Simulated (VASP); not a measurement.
## InAs (space group F-43m): computed properties

The numbers are results of LDA (Ceperley-Alder, Perdew-Zunger), VASP's LDA PAW potentials (set 64) (plane waves; VASP 6.6.1), not measurements.

```yaml
space_group: F-43m (216)
cell: a = b = c = 6.032 Å, α = β = γ = 90.00°
volume_per_atom: 27.43 Å³/atom
band gap (over mesh and band path): none (metal, semimetal or under 0.01 eV)
hill_bulk_modulus: 60.4 GPa
hill_shear_modulus: 27.5 GPa
Poisson's ratio: 0.303
band_gap_with_spin_orbit_coupling: none (metallic)
density: 5.74 g/cm³
optical Γ-point spectrum: 214 (×3) cm⁻¹ (without LO–TO splitting)
C11: 84.2 GPa
C12: 48.6 GPa
C44: 36.7 GPa
```

```cif
data_AsIn
_chemical_formula_sum 'In1 As1'
_space_group_name_H-M_alt 'P 1'
_space_group_IT_number 1
_cell_length_a 4.26493
_cell_length_b 4.26493
_cell_length_c 4.26493
_cell_angle_alpha 60.000
_cell_angle_beta 60.000
_cell_angle_gamma 60.000
loop_
_space_group_symop_operation_xyz
  'x, y, z'
loop_
_atom_site_label
_atom_site_type_symbol
_atom_site_fract_x
_atom_site_fract_y
_atom_site_fract_z
_atom_site_occupancy
In1 In 0.75000 0.75000 0.75000 1
As1 As 0.00000 0.00000 0.00000 1
```

InAs is in reality a narrow-gap semiconductor: the missing gap is a failure of LDA, which underestimates gaps. Unless said otherwise, spin-orbit coupling is left out, though it shifts the bands of the heavy elements here.

The structure comes from a computed database's InAs entry (F-43m); how it stands against other phases isn't given here. It was relaxed first. Symmetry was kept, so distortions that lower it aren't found.
